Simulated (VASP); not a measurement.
# TlSnF3 (Pm-3m) in VASP: a series of runs

TlSnF3 is run at these levels: r2SCAN, PBE; tasks: single point.

Everything below comes from runs of VASP 6.6.1. Logs are shortened: lines on timing, memory, paths and dates and some standing lists are left out, and cuts for length are marked.

## (1) The cell of the first run

The structure is cubic, space group Pm-3m (No. 221). Conventional cell: a = 4.697 Å, b = 4.697 Å, c = 4.697 Å, α = 90.00°, β = 90.00°, γ = 90.00°. Within 4.4 Å of Tl (site symmetry m-3m) lie 12 F at 3.32 Å and 8 Sn at 4.07 Å. Within 3.1 Å of Sn (site symmetry m-3m) lie 6 F at 2.35 Å. F (site symmetry 4/mmm) has 2 Sn at 2.35 Å within 3.1 Å.

## (2) Single point, r2SCAN (20.73 Å³/atom)

POSCAR reads:

```
TlSnF3
1.0
    4.6973411583      0.0000000000      0.0000000000
    0.0000000000      4.6973411583      0.0000000000
    0.0000000000      0.0000000000      4.6973411583
Tl Sn F
1 1 3
Direct
    0.0000000000      0.0000000000      0.0000000000
    0.5000000000      0.5000000000      0.5000000000
    0.5000000000      0.5000000000      0.0000000000
    0.5000000000      0.0000000000      0.5000000000
    0.0000000000      0.5000000000      0.5000000000
```

INCAR.step1 reads:

```
SYSTEM = TlSnF3
PREC     = Accurate       ! precision mode
ENCUT    = 660            ! plane-wave cutoff, eV
ISMEAR   = 0              ! smearing method
SIGMA    = 0.01           ! smearing width, eV
LREAL    = .FALSE.        ! projectors in reciprocal space
LASPH    = .TRUE.         ! aspherical terms in the spheres
NELM     = 120            ! most SCF steps
NBANDS   = 32             ! bands
GGA      = PE             ! functional
ALGO     = Normal         ! electronic algorithm
EDIFF    = 1E-5           ! SCF threshold, eV
LWAVE    = .TRUE.         ! write WAVECAR
LCHARG   = .FALSE.        ! write CHGCAR
GGA_COMPAT= .FALSE.
```

INCAR.step2 reads:

```
SYSTEM = TlSnF3
PREC     = Accurate       ! precision mode
ENCUT    = 660            ! plane-wave cutoff, eV
EDIFF    = 1E-6           ! SCF threshold, eV
ISMEAR   = 0              ! smearing method
SIGMA    = 0.01           ! smearing width, eV
LREAL    = .FALSE.        ! projectors in reciprocal space
LASPH    = .TRUE.         ! aspherical terms in the spheres
NELM     = 120            ! most SCF steps
ALGO     = Normal         ! electronic algorithm
ISIF     = 2              ! what is computed and relaxed
LWAVE    = .FALSE.        ! write WAVECAR
LCHARG   = .FALSE.        ! write CHGCAR
METAGGA  = R2SCAN         ! meta-GGA
LMIXTAU  = .TRUE.       
NBANDS   = 32             ! bands
ISTART   = 1            
GGA_COMPAT= .FALSE.
```

KPOINTS reads:

```
Automatic mesh
0
G
  4 4 4
  0 0 0
```

Potentials or basis: VASP PAW PBE potentials, release 64 (Tl_d, Sn_d, F).

Started as:

```console
cat potpaw_PBE.64/Tl_d/POTCAR potpaw_PBE.64/Sn_d/POTCAR potpaw_PBE.64/F/POTCAR > POTCAR
cp INCAR.step1 INCAR
mpirun -np 1 vasp_std > vasp.out
cp INCAR.step2 INCAR
mpirun -np 1 vasp_std > vasp.out
```

OUTCAR:

```text
SYSTEM = TlSnF3
   PREC = Accurate
   ENCUT = 660
   EDIFF = 1E-6
   ISMEAR = 0
   LREAL = .FALSE.
   LASPH = .TRUE.
   NELM = 120
   ISIF = 2
   METAGGA = R2SCAN
   ISTART = 1

 ion  position               nearest neighbor table
   1  0.000  0.000  0.000-
   2  0.500  0.500  0.500-   3 2.35   4 2.35   5 2.35   3 2.35   4 2.35   5 2.35
   3  0.500  0.500  0.000-   2 2.35   2 2.35
   4  0.500  0.000  0.500-   2 2.35   2 2.35
   5  0.000  0.500  0.500-   2 2.35   2 2.35

  LATTYP: Found a simple cubic cell.
 ALAT       =     4.6973411583

  Lattice vectors:

 A1 = (   4.6973411583,   0.0000000000,   0.0000000000)
 A2 = (   0.0000000000,   4.6973411583,   0.0000000000)
 A3 = (   0.0000000000,   0.0000000000,   4.6973411583)

Analysis of symmetry for initial positions (statically):
=====================================================================
 Subroutine PRICEL returns:
 Original cell was already a primitive cell.

 Routine SETGRP: Setting up the symmetry group for a
 simple cubic supercell.

 Subroutine GETGRP returns: Found 48 space group operations
 (whereof 48 operations were pure point group operations)
 out of a pool of 48 trial point group operations.

The static configuration has the point symmetry O_h .

Analysis of symmetry for dynamics (positions and initial velocities):
=====================================================================
 Subroutine PRICEL returns:
 Original cell was already a primitive cell.

 Routine SETGRP: Setting up the symmetry group for a
 simple cubic supercell.

 Subroutine GETGRP returns: Found 48 space group operations
 (whereof 48 operations were pure point group operations)
 out of a pool of 48 trial point group operations.

The dynamic configuration has the point symmetry O_h .

 Subroutine INISYM returns: Found 48 space group operations
 (whereof 48 operations are pure point group operations),
 and found     1 'primitive' translations

----------------------------------------------------------------------------------------

                                     Primitive cell

  volume of cell :     103.6469

  direct lattice vectors                    reciprocal lattice vectors
     4.697341158  0.000000000  0.000000000     0.212886390  0.000000000  0.000000000
     0.000000000  4.697341158  0.000000000     0.000000000  0.212886390  0.000000000
     0.000000000  0.000000000  4.697341158     0.000000000  0.000000000  0.212886390

  length of vectors
     4.697341158  4.697341158  4.697341158     0.212886390  0.212886390  0.212886390

  position of ions in fractional coordinates (direct lattice)
     0.000000000  0.000000000  0.000000000
     0.500000000  0.500000000  0.500000000
     0.500000000  0.500000000  0.000000000
     0.500000000  0.000000000  0.500000000
     0.000000000  0.500000000  0.500000000

  ion indices of the primitive-cell ions
   primitive index   ion index
                 1           1
                 2           2
                 3           3
                 4           4
                 5           5

----------------------------------------------------------------------------------------

 KPOINTS: Automatic mesh

Automatic generation of k-mesh.
 Grid dimensions read from file:
 generate k-points for:    4    4    4

 Generating k-lattice:

  Cartesian coordinates                     Fractional coordinates (reciprocal lattice)
     0.053221597  0.000000000  0.000000000     0.250000000  0.000000000  0.000000000
     0.000000000  0.053221597  0.000000000     0.000000000  0.250000000  0.000000000
     0.000000000  0.000000000  0.053221597     0.000000000  0.000000000  0.250000000

  Length of vectors
     0.053221597  0.053221597  0.053221597

  Shift w.r.t. Gamma in fractional coordinates (k-lattice)
     0.000000000  0.000000000  0.000000000

 Subroutine IBZKPT returns following result:
 ===========================================

 Found     10 irreducible k-points:

 Following reciprocal coordinates:
            Coordinates               Weight
  0.000000  0.000000  0.000000      1.000000
  0.250000  0.000000  0.000000      6.000000
  0.500000  0.000000  0.000000      3.000000
  0.250000  0.250000  0.000000     12.000000
  0.500000  0.250000  0.000000     12.000000
  0.500000  0.500000  0.000000      3.000000
  0.250000  0.250000  0.250000      8.000000
  0.500000  0.250000  0.250000     12.000000
  0.500000  0.500000  0.250000      6.000000
  0.500000  0.500000  0.500000      1.000000
   k-points           NKPTS =     10   k-points in BZ     NKDIM =     10   number of bands    NBANDS=     32
   number of dos      NEDOS =    301   number of ions     NIONS =      5
   total plane-waves  NPLWV =  64000
   dimension x,y,z NGX =    40 NGY =   40 NGZ =   40
   dimension x,y,z NGXF=    80 NGYF=   80 NGZF=   80
   ions per type =               1   1   3
   NGX,Y,Z   is equivalent  to a cutoff of  14.16, 14.16, 14.16 a.u.
   NGXF,Y,Z  is equivalent  to a cutoff of  28.31, 28.31, 28.31 a.u.
 SYSTEM =  TlSnF3
   PREC   = accura    normal or accurate (medium, high low for compatibility)
   ISTART =      1    job   : 0-new  1-cont  2-samecut
   ICHARG =      0    charge: 1-file 2-atom 10-const
   ISPIN  =      1    spin polarized calculation?
   LNONCOLLINEAR =      F non collinear calculations
   LSORBIT =      F    spin-orbit coupling
   LASPH  =      T    aspherical Exc in radial PAW
   ENCUT  =  660.0 eV  48.51 Ry    6.96 a.u.   9.84  9.84  9.84*2*pi/ulx,y,z
   NELM   =    120;   NELMIN=  2; NELMDL=  0     # of ELM steps
   EDIFF  = 0.1E-05   stopping-criterion for ELM
   LREAL  =      F    real-space projection
   EDIFFG = 0.1E-04   stopping-criterion for IOM
   NSW    =      0    number of steps for IOM
   IBRION =     -1    ionic relax: 0-MD 1-quasi-New 2-CG
   NFREE  =      0    steps in history (QN), initial steepest desc. (CG)
   ISIF   =      2    stress and relaxation
   ISYM   =      2    0-nonsym 1-usesym 2-fastsym
   POTIM  = 0.5000    time-step for ionic-motion
   TEBEG  =    0.0;   TEEND  =   0.0 temperature during run
   PSTRESS=    0.0 pullay stress
   NELECT =      48.0000    total number of electrons
   NUPDOWN=      -1.0000    fix difference up-down
   EMIN   =  10.00;   EMAX   =-10.00  energy-range for DOS
   EFERMI =   0.00;   METHOD = LEGACY
   ISMEAR =     0;   SIGMA  =   0.01  broadening in eV -4-tet -1-fermi 0-gaus
   EFERMI_NEDOS =   21; number of points for ismear=-14 and -15
   IALGO  =     38    algorithm
   IMIX   =      4    mixing-type and parameters
     AMIX     =   0.40;   BMIX     =  1.00
     AMIX_MAG =   1.60;   BMIX_MAG =  1.00
  volume/ion in A,a.u.               =      20.73       139.89
  Fermi-wavevector in a.u.,A,eV,Ry     =   1.266591  2.393510 21.827192  1.604253
  Thomas-Fermi vector in A             =   2.399784
   LORBIT       =      0    0 simple, 1 ext, 2 COOP (PROOUT), +10 PAW based schemes
   METAGGA = R2SCAN    functional components
   LHFCALC =     F    Hartree Fock is set to
   AEXX    =    0.0000 exact exchange contribution
   IVDW    =     0    specifies the selected vdW correction
   LEPSILON=     F    determine dielectric tensor
   LRPA    =     F    only Hartree local field effects (RPA)
 non-spin polarized calculation
 Gauss-broadening in eV      SIGMA  =   0.01
  energy-cutoff  :      660.00
  volume of cell :      103.65
 maximum number of plane-waves:      4032
 NGX is ok and might be reduce to    40
   NGX = 19   NGY = 19   NGZ = 19

 number of electron      48.0000046 magnetization

 Free energy of the ion-electron system (eV)
  ---------------------------------------------------
  ext. energy  EPLUGINS =         0.00000000
  ---------------------------------------------------
  free energy    TOTEN  =       -97.57556825 eV

  energy without entropy =      -97.57556825  energy(sigma->0) =      -97.57556825

 E-fermi :   4.3247     XC(G=0):  -9.3628

 val. band max:        4.2038546593   @ k =   0.5000   0.5000   0.5000
 cond. band min:       4.9153283144   @ k =   0.5000   0.5000   0.0000
 fundamental gap:      0.7114736550
 Fermi energy:         4.3247131938

 k-point     1 :       0.0000    0.0000    0.0000
  band No.  band energies     occupation
      1     -21.4498      2.00000
      2     -21.3898      2.00000
      3     -21.3898      2.00000
      4     -18.4808      2.00000
      5     -18.4808      2.00000
      6     -18.4808      2.00000
[... 24 lines left out ...]
     31      10.8831      0.00000
     32      10.8831      0.00000

 k-point     2 :       0.2500    0.0000    0.0000
  band No.  band energies     occupation
      1     -21.4322      2.00000
      2     -21.3891      2.00000
      3     -21.3352      2.00000
      4     -18.4823      2.00000
      5     -18.4823      2.00000
      6     -18.4808      2.00000
[... 24 lines left out ...]
     31      11.2960      0.00000
     32      12.3699      0.00000

 k-point     3 :       0.5000    0.0000    0.0000
  band No.  band energies     occupation
      1     -21.4262      2.00000
      2     -21.3884      2.00000
      3     -21.2640      2.00000
      4     -18.4837      2.00000
      5     -18.4837      2.00000
      6     -18.4807      2.00000
[... 24 lines left out ...]
     31      11.8348      0.00000
     32      14.0036      0.00000

 k-point     4 :       0.2500    0.2500    0.0000
  band No.  band energies     occupation
      1     -21.4132      2.00000
      2     -21.3422      2.00000
      3     -21.3286      2.00000
      4     -18.4838      2.00000
      5     -18.4822      2.00000
      6     -18.4822      2.00000
[... 164 lines left out ...]
     31      13.6202      0.00000
     32      13.7697      0.00000

 k-point     9 :       0.5000    0.5000    0.2500
  band No.  band energies     occupation
      1     -21.3359      2.00000
      2     -21.2612      2.00000
      3     -21.2612      2.00000
      4     -18.5168      2.00000
      5     -18.4867      2.00000
      6     -18.4851      2.00000
[... 24 lines left out ...]
     31      14.4026      0.00000
     32      14.4985      0.00000

 k-point    10 :       0.5000    0.5000    0.5000
  band No.  band energies     occupation
      1     -21.2606      2.00000
      2     -21.2606      2.00000
      3     -21.2606      2.00000
      4     -18.5167      2.00000
      5     -18.5167      2.00000
      6     -18.4866      2.00000
[... 24 lines left out ...]
     31      15.6225      0.00000
     32      15.6225      0.00000

------------------------ aborting loop because EDIFF is reached ----------------------------------------

  FORCE on cell =-STRESS in cart. coord.  units (eV):
  Direction    XX          YY          ZZ          XY          YZ          ZX
  --------------------------------------------------------------------------------------
  -------------------------------------------------------------------------------------
  Total       -0.8289406     -0.8289406     -0.8289406      0.0000000     -0.0000000      0.0000000
  in kB      -12.8137917    -12.8137917    -12.8137917      0.0000000     -0.0000000      0.0000000
  external PRESSURE =     -12.8137917 kB  Pullay stress =       0.0000000 kB

 VOLUME and BASIS-vectors are now :
 -----------------------------------------------------------------------------
  energy-cutoff  :      660.00
  volume of cell :      103.65
      direct lattice vectors                 reciprocal lattice vectors
     4.697341158  0.000000000  0.000000000     0.212886390  0.000000000  0.000000000
     0.000000000  4.697341158  0.000000000     0.000000000  0.212886390  0.000000000
     0.000000000  0.000000000  4.697341158     0.000000000  0.000000000  0.212886390

 POSITION                                       TOTAL-FORCE (eV/Angst)
 -----------------------------------------------------------------------------------
      0.00000      0.00000      0.00000         0.000000      0.000000      0.000000
      2.34867      2.34867      2.34867         0.000000      0.000000      0.000000
      2.34867      2.34867      0.00000         0.000000      0.000000      0.000000
      2.34867      0.00000      2.34867         0.000000      0.000000      0.000000
      0.00000      2.34867      2.34867         0.000000      0.000000      0.000000
 -----------------------------------------------------------------------------------
    total drift:                               -0.000000      0.000000     -0.000000

  FREE ENERGIE OF THE ION-ELECTRON SYSTEM (eV)
  ---------------------------------------------------
  free  energy   TOTEN  =       -97.5755682498 eV

  energy  without entropy=      -97.5755682498  energy(sigma->0) =      -97.57556825
```

Wall time 2.3 min (1 thread of Intel Xeon (Emerald Rapids), shared host); peak memory 0.29 GiB.

What came out:

- Free energy: -97.5756 eV
- Pressure: -1.3 GPa
- Band gap on the k mesh: 0.71 eV (least direct gap 1.90 eV)

Levels at points of the mesh, in eV from the valence-band top:
| k point | band 20 | band 21 | band 22 | band 23 | band 24 | band 25 | band 26 | band 27 | band 28 | band 29 |
| --- | --- | --- | --- | --- | --- | --- | --- | --- | --- | --- |
| (0.00, 0.00, 0.00) | -5.64 | -5.56 | -5.56 | -5.56 | -4.80 | 3.01 | 3.01 | 3.01 | 6.55 | 6.55 |
| (0.50, 0.00, 0.00) | -5.59 | -5.54 | -5.54 | -4.81 | -2.73 | 1.19 | 3.01 | 3.01 | 3.38 | 5.16 |
| (0.50, 0.50, 0.00) | -5.64 | -5.64 | -5.24 | -4.90 | -1.22 | 0.71 | 0.71 | 2.92 | 4.49 | 4.49 |
| (0.50, 0.50, 0.50) | -5.86 | -5.24 | -5.24 | -5.24 | 0.00 | 2.09 | 2.09 | 2.09 | 2.25 | 2.25 |

Caveat: the PAW data sets were made with another functional, which shifts forces and pressure a little; spin-orbit coupling is left out, which moves the levels of the heavy elements.

## (3) Single point, r2SCAN

This run uses another cell than the first one, of 20.13 Å³/atom.

Changes to POSCAR since step 2:

```diff
@@ -2,5 +2,5 @@
 1.0
-    4.6973411583      0.0000000000      0.0000000000
-    0.0000000000      4.6973411583      0.0000000000
-    0.0000000000      0.0000000000      4.6973411583
+    4.6512858281      0.0000000000      0.0000000000
+    0.0000000000      4.6512858281      0.0000000000
+    0.0000000000      0.0000000000      4.6512858281
 Tl Sn F
```

INCAR.step1 reads:

```
  PREC = Accurate
  ENCUT = 660
  ISMEAR = 0
  SIGMA = 0.01
  LREAL = False
  LASPH = True
  NELM = 120
  NBANDS = 32
  GGA = PE
  ALGO = Normal
  EDIFF = 1E-5
  LWAVE = True
  LCHARG = False
  GGA_COMPAT = False
```

INCAR.step2 reads:

```
  PREC = Accurate
  ENCUT = 660
  EDIFF = 1E-6
  ISMEAR = 0
  SIGMA = 0.01
  LREAL = False
  LASPH = True
  NELM = 120
  ALGO = Normal
  ISIF = 2
  LWAVE = False
  LCHARG = False
  METAGGA = R2SCAN
  LMIXTAU = True
  NBANDS = 32
  ISTART = 1
  GGA_COMPAT = False
```

KPOINTS reads:

```
regular mesh
0
Gamma
  4 4 4
```

Potentials or basis: VASP PAW PBE potentials, release 64 (Tl_d, Sn_d, F).

Started as:

```console
cat potpaw_PBE.64/Tl_d/POTCAR potpaw_PBE.64/Sn_d/POTCAR potpaw_PBE.64/F/POTCAR > POTCAR
cp INCAR.step1 INCAR
mpirun -np 1 vasp_std > vasp.out
cp INCAR.step2 INCAR
mpirun -np 1 vasp_std > vasp.out
```

Wall time 6.2 min (1 thread of Intel Xeon (Emerald Rapids), shared host); peak memory 0.28 GiB.

Results (log left out):

```
Free energy            : -97.5818 eV
Pressure               : 0.1 GPa
Band gap on the k mesh : 0.52 eV (least direct gap 1.77 eV)
```

Levels at points of the mesh, in eV from the valence-band top:
| k point | band 22 | band 23 | band 24 | band 25 | band 26 | band 27 |
| --- | --- | --- | --- | --- | --- | --- |
| (0.00, 0.00, 0.00) | -5.89 | -5.89 | -4.88 | 2.89 | 2.89 | 2.89 |
| (0.50, 0.00, 0.00) | -5.87 | -5.04 | -2.84 | 1.01 | 2.88 | 2.88 |
| (0.50, 0.50, 0.00) | -5.55 | -5.11 | -1.26 | 0.52 | 0.52 | 2.77 |
| (0.50, 0.50, 0.50) | -5.56 | -5.56 | 0.00 | 1.93 | 1.93 | 1.93 |

Caveat: the PAW data sets were made with another functional, which shifts forces and pressure a little; spin-orbit coupling is left out, which moves the levels of the heavy elements.

[end of part 1 of 2]
